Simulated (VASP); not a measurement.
```
EuS
1.0
    0.00000     2.98500     2.98500
    2.98500     0.00000     2.98500
    2.98500     2.98500     0.00000
Eu S
1 1
Direct
  0.00000   0.00000   0.00000
  0.50000   0.50000   0.50000
```

These are SCAN meta-GGA, VASP's PBE PAW potentials (set 64) (plane waves; VASP) values and carry that method's errors. Settings: 520 eV cut-off, 7×7×7 Γ-centred mesh, Gaussian smearing of 0.050 eV, potentials Eu_2 S.

The 4f electrons are frozen in the core of the lanthanide potential, so 4f levels, which can set the real gap, and their magnetism are missing. Energy and stress use the plane-wave basis of the starting cell.

Task: The ions, cell shape and volume are relaxed. Give the cell that the relaxation ends in.

Result: 
```
EuS
1.0
    0.00000     2.91117     2.91117
    2.91117     0.00000     2.91117
    2.91117     2.91117     0.00000
Eu S
1 1
Direct
  0.00000   0.00000   0.00000
  0.50000   0.50000   0.50000
```
Space group Fm-3m (225), at a tolerance of 0.03 Å.

Task: How do energy and volume change from the first to the last step?

Result: The energy (σ→0) changes by -28.2 meV/atom and the volume by -7.2 %, in 3 ionic steps.

The compound is EuS in the rock salt structure. This run relaxes it. Symmetry was kept, so distortions that lower it aren't found.
